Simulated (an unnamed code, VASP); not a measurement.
# Cross-check of CuF between VASP and the unnamed code

One calculation is typed for both programs; each brings its own data sets. How far apart do they land? The cell is generated by rule, not measured, and may not be a known phase. The cell is taken from a series of runs on this material, whose earlier steps may have relaxed, scaled, displaced or heated it; both programs get it as it stands.

Calculated with the unnamed code; plane waves, with VASP 6.6.1 beside it; PBEsol.

The structure was built from a prototype and need not be the compound's stable phase.

### Step 1. Starting point

It takes space group Cc (No. 9, monoclinic). Conventional cell: a = 2.753 Å, b = 4.769 Å, c = 6.752 Å, α = 90.00°, β = 90.00°, γ = 90.00°. Nearest to Cu lie 4 F at 1.91 to 2.29 Å. F has 4 Cu at 1.91 to 2.29 Å nearest. Farther neighbours and most contacts between anions are not listed.

### Step 2. The unnamed code: single point, PBEsol, pair 1

The unnamed code runs on its default PAW (the set named soft_2) files.

With cell and atoms fixed, the geometry can't cause a difference; cores, projectors, grids and the points listed under the comparison can.

File input.yaml:

```yaml
crystal:
  lattice:
    - [2.7533824351, -2.4657e-06, 0.0]
    - [-1.3766890822, 2.384500368, 0.0]
    - [0.0, 0.0, 6.7521585394]
  atoms:
    - { symbol: Cu, position: [0.3485349711, 0.6818683044, 0.047034047] }
    - { symbol: Cu, position: [0.6818683044, 0.3485349711, 0.547034047] }
    - { symbol: F, position: [0.2824867825, 0.6158201158, 0.327965953] }
    - { symbol: F, position: [0.6158201158, 0.2824867825, 0.827965953] }
kpoints:
  mp_grid: { grid: [15, 15, 6] }
hamiltonian:
  xc: pbesol
scf:
  occupations: { method: methfessel_paxton, width: 0.15 }
output:
  forces: true
  stress: true
  eigenvalues: true
```

Command:

```sh
$ dft run input.yaml --threads 4 --pin off --max-ram 7168MiB --backend cpu --events-out ev --progress --plain --runs-dir out
```

Numbers of over 12 decimals in the logs are rounded to 6 here.

What it wrote:

```text
Engine: dft, aarch64-unknown-linux-gnu
Pseudopotentials: kind: paw
Pseudopotential: Cu, paw, valence charge 19, recommended cutoff 420 eV (normal), Cu.paw
Pseudopotential: F, paw, valence charge 7, recommended cutoff 420 eV (normal), F.paw
Functional definition: PBEsol
  exchange = pbesol_x
  correlation = pbesol_c
Crystal: 4 atoms, lattice volume = 44.331 Å³
Basis set: ecut = 420 eV, 857 PW (Γ), exchange–correlation on 40×40×96 points (8 copies of the dense FFT grid, shifted against one another)
Bands: 32, of which v1, the nominal top of the filled ones, is band 26 counted from 1 (25 counted from 0)
Symmetry: 2 space group operations
Space group: Cc (ITA 9), of the structure as read, at distance tolerance 3.5e-5 Å
k-points: 368 of 1350 (time reversal used)
Non-local potential: Cu, projectors of the file, l = 0: 3, l = 1: 2, l = 2: 3, l = 3: 1
Non-local potential: F, projectors of the file, l = 0: 2, l = 1: 2, l = 2: 1
PAW form: soft (Blöchl's): semilocal exchange-correlation on the pseudo side does not see the compensation charge
PAW frozen core: Cu, regenerated for the run's functional, and the local potential with it (the file was generated under x = pbe(κ = 0.804, μ = 0.219515), c = pbe(β = 0.066725))
PAW frozen core: F, regenerated for the run's functional, and the local potential with it (the file was generated under x = pbe(κ = 0.804, μ = 0.219515), c = pbe(β = 0.066725))
PAW one-centre angular grid: Cu, 590 points (default); XC on 64 Gauss nodes
PAW one-centre angular grid: F, 110 points (default); XC on 64 Gauss nodes
Initial density: superposition of atomic densities (neutral atoms: chi_scale 0, normalization atom), corrected by the library's trained network
Initial wavefunctions: pseudopotential atomic-orbital guess
Functional: x = pbesol(κ = 0.804, μ = 0.123457), c = pbesol(β = 0.046)
SCF iter   1: F=—  HF=-14776.293991 eV  |F-HF|=—  |Δ(HF+E_count)|=         —  Δρ=2.27e-2  dr2=1.44e-1  ethr=1.77e-3  ⟨swp⟩=5.0  Hψ=41280  notcnv=0
preconditioner: auto → LDOS  [metal: Δε(μ)=0.051 eV  Ē_g=13.255 eV  σ=0.150 eV  W_gap=0.27  n_scr=24 (ndim 8)  ℏωp=33.5 eV  f_vac=0.034  D(μ)=1.18/eV (n_scr^D=4)  β→1.0]
SCF iter   2: F=—  HF=-14776.447738 eV  |F-HF|=—  |Δ(HF+E_count)|=   1.54e-1  S|Δr|=    0.00e0  Δρ=5.30e-2  dr2=6.84e-1  ethr=2.77e-4  ⟨swp⟩=2.0  Hψ=25872  notcnv=0  defer=624  recentre
SCF iter   3: F=—  HF=-14776.254605 eV  |F-HF|=—  |Δ(HF+E_count)|=   1.93e-1  S|Δr|=    0.00e0  Δρ=4.84e-3  dr2=6.43e-3  ethr=2.77e-4  ⟨swp⟩=2.0  Hψ=22304  notcnv=0  defer=624
SCF iter   4: F=—  HF=-14776.252749 eV  |F-HF|=—  |Δ(HF+E_count)|=   1.86e-3  S|Δr|=    0.00e0  Δρ=1.13e-3  dr2=4.03e-4  ethr=1.24e-5  ⟨swp⟩=2.0  Hψ=18387  notcnv=0  defer=567
SCF iter   5: F=—  HF=-14776.252711 eV  |F-HF|=—  |Δ(HF+E_count)|=   3.77e-5  S|Δr|=    0.00e0  Δρ=1.81e-4  dr2=5.74e-6  ethr=7.76e-7  ⟨swp⟩=2.1  Hψ=14512  notcnv=0  defer=567
SCF iter   6: F=—  HF=-14776.252632 eV  |F-HF|=—  |Δ(HF+E_count)|=   7.91e-5  S|Δr|=    0.00e0  Δρ=1.94e-5  dr2=6.42e-8  ethr=1.92e-10  ⟨swp⟩=8.0  Hψ=60134  notcnv=0
SCF iter   7: F=-14776.252632 eV  HF=-14776.252632 eV  |F-HF|=4.18e-10  |Δ(HF+E_count)|=   3.88e-8  S|Δr|=    0.00e0  Δρ=4.31e-6  dr2=4.09e-9  ethr=1.24e-10  ⟨swp⟩=2.5  Hψ=40423  notcnv=0
SCF 1 converged in 7 iterations: F = -14776.252632 eV  dr2 = 4.09e-9
  greatest PAW one-centre occupation: 1.000 electrons in one spin orbital (limit 2), on the Cu atom at site 1 (counted from 0), in its partial waves of l = 0
SCF converged after 7 iterations
Stability not checked: this state was not tested for a lower state beside it, because cold or Methfessel-Paxton smearing, or corrected tetrahedra, fill the levels in a way that the test cannot read (fill_not_monotonic; see scf.lower_state_search)
Free energy (F): -14776.252632 eV
Harris-Foulkes:  -14776.252632 eV  (|F-HF|=4.18e-10)
Internal energy: -14776.260940 eV  (E = F + TS)
E sigma→0 (E₀):  -14776.254709 eV
Entropy (-TS):   0.008308 eV (2.077 meV/atom)
Fermi energy:    10.007283 eV
Step filling:    the computed levels leave a gap of 0.0666 eV = 0.4 smearing widths at the electron count; against every level under it full and every level over it empty, smearing changes F+E_penalty+E_count by +4.209 meV and its σ→0 estimate by +2.132 meV
--- Per-component energies (eV) ---
  E_band       = -931.097338
  E_kinetic    = 1009.662849
  E_local      = -10379.663124  (includes V_loc(G=0)·N_el)
  E_nonlocal   = 959.352856
  E_hartree    = 4488.345106
  E_xc         = -329.357049
  E_vxc        = -425.822699  (∫ρ·V_xc dr)
  E_paw        = -3662.200461  (= ΣΔE_a)
  E_vpaw       = -1071.315336  (= ΣTr[D̂ρ^β])
  E_aug_tail   = 0.004607  (compensation charges beyond the density's cutoff)
  E_ewald      = -6862.903012
  E_core_change = 0.497290  (= ΣΔE_core)
  E_smearing   = 0.008308  (= −TS)
  E_closure    = -0.000000  (closes the sum)
  Σ components = -14776.252632   (vs F -14776.252632, Δ=0.00e0)
--- Forces (eV/Å), atoms counted from 1 ---
  atom   1  Cu    -0.02812102     0.03058638     0.10901256
  atom   2  Cu     0.04054908    -0.00906040     0.10901256
  atom   3  F     -0.00450190    -0.01174588    -0.10895902
  atom   4  F     -0.00792129    -0.00977169    -0.10895902
  max |Σ_I F_I| component: 1.07e-4 eV/Å
--- Stress (GPa, compression-positive) ---
        0.360229      -0.012545       0.410751
       -0.012545       0.345743       0.711440
        0.410752       0.711442      -0.504051
  P = ⅓ Tr σ = 0.0673 GPa (0.673 kbar)
--- Band table (eV; the first three rows and the last of 368) ---
  k-point 0: bands = [... 22 lower, 9.0475, 9.0606, 9.5284, 9.6058, 10.0261, 13.2287, 15.7681, 21.5724, ... 2 higher]
  k-point 1: bands = [... 22 lower, 9.0774, 9.0847, 9.5093, 9.5856, 10.1550, 12.7924, 16.2615, 20.8572, ... 2 higher]
  k-point 2: bands = [... 22 lower, 9.1360, 9.1377, 9.4808, 9.5345, 10.5374, 11.9666, 17.2743, 19.6604, ... 2 higher]
  k-point 367: bands = [... 22 lower, 9.4448, 9.4448, 9.6979, 9.6979, 13.7771, 13.7771, 17.1590, 17.1590, ... 2 higher]
```

It took 11 s on 4 threads of Arm Neoverse V2, shared host.

The run ends at a pressure of 0.07 GPa, with forces up to 0.12 eV/Å.

### Step 3. VASP: single point, PBEsol, pair 1

The same cell, functional, mesh and smearing now go to VASP, with its own data sets.

Lines of VASP's logs that name or quote its potential files are left out.

File INCAR:

```
SYSTEM = CuF
PREC = Accurate
ENCUT = 700
EDIFF = 1E-06
NELM = 120
ISMEAR = 1
SIGMA = 0.15
LREAL = .FALSE.
ALGO = Normal
GGA = PS
NBANDS = 32
LASPH = .TRUE.
LORBIT = 11
LWAVE = .FALSE.
LCHARG = .FALSE.
ISIF = 2
GGA_COMPAT = .FALSE.
KPAR = 2
```

File POSCAR:

```
CuF
1.0
    2.7533824351     -0.0000024657      0.0000000000
   -1.3766890822      2.3845003680      0.0000000000
    0.0000000000      0.0000000000      6.7521585394
Cu F
2 2
Direct
    0.3485349711      0.6818683044      0.0470340470
    0.6818683044      0.3485349711      0.5470340470
    0.2824867825      0.6158201158      0.3279659530
    0.6158201158      0.2824867825      0.8279659530
```

File KPOINTS:

```
Automatic mesh
0
Gamma
15 15 6
0 0 0
```

PAW data sets: Cu_sv_GW and F (PBE family, release 64).

Command:

```sh
$ mpirun -np 2 vasp_std
```

What it wrote:

```text
[banner, memory and clock lines left out]
running    2 mpi-ranks, on    1 nodes
 distrk:  each k-point on    1 cores,    2 groups
 distr:  one band on    1 cores,    1 groups

 POSCAR found type information on POSCAR CuF
 POSCAR found :  2 types and       4 ions
|                                                                             |
|               ----> ADVICE to this user running VASP <----                  |
|                                                                             |
|     You enforced a specific xc type in the INCAR file but a different       |
|     [... a line on the potential file left out ...]
|     I HOPE YOU KNOW WHAT YOU ARE DOING!                                     |
|                                                                             |

 LDA part: xc-table for (Slater+PW92), standard interpolation
 POSCAR, INCAR and KPOINTS ok, starting setup
 FFT: planning ... GRIDC
 FFT: planning ... GRID_SOFT
 FFT: planning ... GRID
 WAVECAR not read
 entering main loop
       N       E                     dE             d eps       ncg     rms          rms(c)
DAV:   1     0.105745804970E+04    0.10575E+04   -0.39656E+04 36936   0.558E+03
DAV:   2     0.877986884067E+02   -0.96966E+03   -0.93974E+03 40360   0.147E+03
DAV:   3    -0.125273561914E+02   -0.10033E+03   -0.99112E+02 44568   0.490E+02
DAV:   4    -0.181753552576E+02   -0.56480E+01   -0.56425E+01 35208   0.101E+02
DAV:   5    -0.183553158091E+02   -0.17996E+00   -0.17992E+00 37344   0.186E+01    0.109E+01
DAV:   6    -0.177966042685E+02    0.55871E+00   -0.22719E+01 41528   0.217E+02    0.997E+00
DAV:   7    -0.161304491465E+02    0.16662E+01   -0.72765E+00 36712   0.177E+02    0.250E+00
DAV:   8    -0.161465870217E+02   -0.16138E-01   -0.54198E-01 41984   0.791E+00    0.118E+00
DAV:   9    -0.161335921987E+02    0.12995E-01   -0.29637E-02 41856   0.588E+00    0.200E-01
DAV:  10    -0.161338495412E+02   -0.25734E-03   -0.60052E-03 41224   0.271E+00    0.140E-01
DAV:  11    -0.161336136179E+02    0.23592E-03   -0.89354E-04 41920   0.158E+00    0.305E-02
DAV:  12    -0.161336067044E+02    0.69134E-05   -0.99162E-05 30192   0.122E-01    0.581E-03
DAV:  13    -0.161336068965E+02   -0.19203E-06   -0.36361E-06 25840   0.690E-02
   1 F= -.16133607E+02 E0= -.16136373E+02  d E =0.829741E-02
```

Parts of OUTCAR (step 3):

```text
ion  position               nearest neighbor table
   1  0.349  0.682  0.047-   3 1.91   4 2.06   4 2.18
   2  0.682  0.349  0.547-   4 1.91   3 2.06   3 2.18
   3  0.282  0.616  0.328-   1 1.91   2 2.06   2 2.18
   4  0.616  0.282  0.828-   2 1.91   1 2.06   1 2.18

  LATTYP: Found a hexagonal cell.
 ALAT       =     2.7533824351
 C/A-ratio  =     2.4523140895

 Subroutine GETGRP returns: Found  2 space group operations
 (whereof  1 operations were pure point group operations)

The static configuration has the point symmetry C_1 .
 The point group associated with its full space group is C_1h.

 Found    368 irreducible k-points:

   k-points           NKPTS =    368   k-points in BZ     NKDIM =    368   number of bands    NBANDS=     32

   dimension x,y,z NGX =    24 NGY =   24 NGZ =   60
   dimension x,y,z NGXF=    48 NGYF=   48 NGZF=  120

   ENCUT  =  700.0 eV  51.45 Ry    7.17 a.u.   5.94  5.94 14.57*2*pi/ulx,y,z

   NELECT =      52.0000    total number of electrons

 k-points in reciprocal lattice and weights: Automatic mesh
   0.00000000  0.00000000  0.00000000       0.001
   0.06666667 -0.00000000  0.00000000       0.003
  -0.06666667  0.06666667  0.00000000       0.001
   0.13333333 -0.00000000  0.00000000       0.003
  -0.13333333  0.13333333  0.00000000       0.001
   0.20000000 -0.00000000  0.00000000       0.003
  -0.20000000  0.20000000  0.00000000       0.001
   0.26666667 -0.00000000  0.00000000       0.003
  -0.26666667  0.26666667  0.00000000       0.001
[...]
0.40000000  0.33333333  0.50000000       0.003
   0.33333333  0.33333333  0.50000000       0.001

 average (electrostatic) potential at core
       1 -91.0939       2 -91.0939       3 -75.9702       4 -75.9702

 E-fermi :   3.9927

 k-point     1 :       0.0000    0.0000    0.0000
  band No.  band energies     occupation
    ...
     23       3.0334      2.00000
     24       3.0464      2.00000
     25       3.5145      2.00006
     26       3.5919      2.00104
     27       4.0093      0.81415
     28       7.2118      0.00000
     29       9.7443      0.00000
     30      15.5589      0.00000
     31      17.7199      0.00000
     32      24.1897      0.00000

 k-point     2 :       0.0667   -0.0000    0.0000
  band No.  band energies     occupation
    ...
     22       2.6962      2.00000
     23       3.0132      2.00000
     24       3.0334      2.00000
     25       3.4680      2.00001
     26       3.5944      2.00112
     27       4.1197     -0.00193
     28       7.2301      0.00000
     29       9.9723      0.00000
     30      15.6371      0.00000
     31      17.8004      0.00000
    ...

 k-point     3 :      -0.0667    0.0667    0.0000
  band No.  band energies     occupation
    ...
     22       2.6826      2.00000
     23       3.0020      2.00000
     24       3.0388      2.00000
     25       3.4786      2.00001
     26       3.5758      2.00061
     27       4.1243     -0.01449
     28       7.2324      0.00000
     29       9.9713      0.00000
     30      15.6368      0.00000
     31      17.8023      0.00000
    ...

  Total       -0.7046827     -0.7072242     -0.8873965     -0.0022010      0.1846393      0.1066032
  in kB      -25.4681757    -25.5600298    -32.0716983     -0.0795483      6.6731120      3.8527817
  external PRESSURE =     -27.6999679 kB  Pullay stress =       0.0000000 kB

  energy-cutoff  :      700.00
  volume of cell :       44.33
      direct lattice vectors                 reciprocal lattice vectors
     2.753382435 -0.000002466  0.000000000     0.363189837  0.209687316  0.000000000
    -1.376689082  2.384500368  0.000000000     0.000000376  0.419375283  0.000000000
     0.000000000  0.000000000  6.752158539     0.000000000  0.000000000  0.148100788

 POSITION                                       TOTAL-FORCE (eV/Angst)
 -----------------------------------------------------------------------------------
      0.02093      1.62591      0.31758        -0.026305      0.027507      0.097599
      1.39762      0.83108      3.69366         0.036974     -0.009027      0.097599
     -0.07000      1.46842      2.21448        -0.002409     -0.010928     -0.097599
      1.30669      0.67359      5.59056        -0.008260     -0.007551     -0.097599
 -----------------------------------------------------------------------------------
    total drift:                               -0.001801     -0.003120      0.000936

  FREE ENERGIE OF THE ION-ELECTRON SYSTEM (eV)
  ---------------------------------------------------
  free  energy   TOTEN  =       -16.1336068965 eV

  energy  without entropy=      -16.1419043111  energy(sigma->0) =      -16.13637270

 total charge
# of ion       s       p       d       f       tot
--------------------------------------------------
    1        2.187   6.239   9.023   0.006  17.455
    2        2.187   6.239   9.023   0.006  17.455
    3        1.733   4.310   0.000   0.000   6.043
    4        1.733   4.310   0.000   0.000   6.043
--------------------------------------------------
tot          7.840  21.098  18.046   0.013  46.997

[... 3 further parts left out ...]
```

This run has no spin polarisation, so a moment on Cu, if there is one, isn't seen. The gap is under twice the smearing width, so the edge states are partly filled and the run can't tell a small gap from a semimetal. Methfessel-Paxton smearing is not meant for a cell with a gap.

### Step 4. Differences

Known differences besides the potentials themselves: VASP's data sets are picked here by the valence electrons of the unnamed code's; the cutoff is 420 eV in the unnamed code and 700 eV in VASP; the unnamed code makes its cores anew for this functional, VASP keeps those of its PBE data sets. Total energies have different zeros and are not compared.

Both answers:

| quantity | unnamed code | VASP | difference |
| --- | --- | --- | --- |
| pressure (GPa) | 0.07 | -2.77 | +2.84 |

Forces (eV/Å; atoms numbered as in POSCAR):

| atom | unnamed code x, y, z | VASP x, y, z |
| --- | --- | --- |
| Cu1 | -0.028, 0.031, 0.109 | -0.026, 0.028, 0.098 |
| Cu2 | 0.041, -0.009, 0.109 | 0.037, -0.009, 0.098 |
| F3 | -0.005, -0.012, -0.109 | -0.002, -0.011, -0.098 |
| F4 | -0.008, -0.010, -0.109 | -0.008, -0.008, -0.098 |

The forces differ by 6.8 meV/Å r.m.s., which is 11.6 % of the r.m.s. force of 0.059 eV/Å (both taken over all components).

### Step 5. VASP: single point, PBEsol, pair 2

A single point takes one fixed geometry, so differences don't come from the geometry; what else differs is listed under the comparison.

Edit INCAR of step 3 so:

```diff
@@ -2,3 +2,3 @@
 PREC = Accurate
-ENCUT = 700
+ENCUT = 600
 EDIFF = 1E-06
@@ -10,3 +10,3 @@
 GGA = PS
-NBANDS = 32
+NBANDS = 24
 LASPH = .TRUE.
```

File POSCAR:

```
CuF
1.0
    2.7533824351     -0.0000024657      0.0000000000
   -1.3766890822      2.3845003680      0.0000000000
    0.0000000000      0.0000000000      6.7521585394
Cu F
2 2
Direct
    0.3572216212      0.6905549546      0.0470340470
    0.6905549546      0.3572216212      0.5470340470
    0.2534316106      0.5867649439      0.3279659530
    0.5867649439      0.2534316106      0.8279659530
```

KPOINTS is that of step 3.

Potentials, in the order of the species: Cu and F (PBE family, release 64).

Command:

```sh
$ mpirun -np 2 vasp_std
```

What it wrote:

```text
[banner, memory and clock lines left out]
running    2 mpi-ranks, on    1 nodes
[...]
[... a notice as in an earlier step ...]

 LDA part: xc-table for (Slater+PW92), standard interpolation
 POSCAR, INCAR and KPOINTS ok, starting setup
[...]
entering main loop
       N       E                     dE             d eps       ncg     rms          rms(c)
DAV:   1     0.367433634693E+03    0.36743E+03   -0.19581E+04 18144   0.263E+03
DAV:   2     0.283870208202E+02   -0.33905E+03   -0.31994E+03 18000   0.464E+02
DAV:   3    -0.170527178920E+02   -0.45440E+02   -0.44097E+02 23168   0.193E+02
DAV:   4    -0.182787100932E+02   -0.12260E+01   -0.12242E+01 21216   0.329E+01
[...]
DAV:  11    -0.160196541828E+02    0.21230E-03   -0.91208E-04 27080   0.704E-01    0.236E-02
DAV:  12    -0.160196667848E+02   -0.12602E-04   -0.10111E-04 21936   0.101E-01    0.106E-02
DAV:  13    -0.160196658701E+02    0.91477E-06   -0.79217E-06 24976   0.431E-02
   1 F= -.16019666E+02 E0= -.16021866E+02  d E =0.659956E-02
```

From OUTCAR (step 5):

```text
  Total        0.1864595      0.1880799     -0.0987944      0.0014033      0.1879926      0.1085383
  in kB        6.7388949      6.7974598     -3.5705605      0.0507189      6.7943054      3.9227201
  external PRESSURE =       3.3219314 kB  Pullay stress =       0.0000000 kB

 POSITION                                       TOTAL-FORCE (eV/Angst)
 -----------------------------------------------------------------------------------
      0.03289      1.64663      0.31758        -0.070861     -0.002045      0.240110
      1.40958      0.85179      3.69366         0.033660     -0.062390      0.240110
     -0.11000      1.39914      2.21448         0.042692      0.018308     -0.240110
      1.26669      0.60431      5.59056        -0.005491      0.046127     -0.240110
 -----------------------------------------------------------------------------------
    total drift:                               -0.000146     -0.000253     -0.000385

  FREE ENERGIE OF THE ION-ELECTRON SYSTEM (eV)
  ---------------------------------------------------
  free  energy   TOTEN  =       -16.0196658701 eV

  energy  without entropy=      -16.0262654287  energy(sigma->0) =      -16.02186572

[... 3 further parts left out ...]
[key lines of the parts left out:]
E-fermi :   4.0173
```

Oxides and halides of Cu are often magnetic insulators, and a metal at this level, without U or exact exchange, may be an artefact.

(Part 1 of 2 ends here.)

[Lines on the potential files, build, host, timing and source positions are cut from VASP's logs without a mark.]

[Logs are printed without paths, hosts, clocks, repeated set-up lines and the standing remarks that a program may print on its own settings, such as how far it seeks lower states.]

[Hosts, paths, dates, database ids (printed as entryN), source tags and the programs' standing remarks are cut or masked in the printed files.]

[VASP runs that did not converge can be left out without a line of their own.]
